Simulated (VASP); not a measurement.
Here is the system:

```xyz
3
Lattice="1.4193 -2.4583 0.0000 1.4193 2.4583 0.0000 0.0000 0.0000 3.0047" Properties=species:S:1:pos:R:3 pbc="T T T"
Al     0.0000     0.0000     0.0000
B      1.4193     0.8194     1.5023
B      1.4193    -0.8194     1.5023
```

These are LDA (Ceperley-Alder, Perdew-Zunger), VASP's LDA PAW potentials (set 64) (plane waves; VASP) values and carry that method's errors. Numerical set-up: 620 eV cut-off, 12×12×10 Γ-centred mesh, first-order Methfessel-Paxton smearing of 0.10 eV, potentials Al B.

**Question.** Estimate the energy per atom (σ→0), pressure, band gap (on the k-mesh) with the smallest direct gap where there is one.

**Answer.** 
| Item | Value |
|---|---|
| band gap (on the k-mesh) | none (metal, semimetal or under 0.01 eV) |
| energy per atom (σ→0) | -6.295 eV/atom |
| pressure | 44.99 GPa |

The absolute energy has meaning only against runs of the same code, potentials and settings.

The compound is AlB2 in the AlB2 type structure. It was relaxed first under an external pressure of 45 GPa. The electron count is odd and the run is not spin-polarised, which forces a metal.
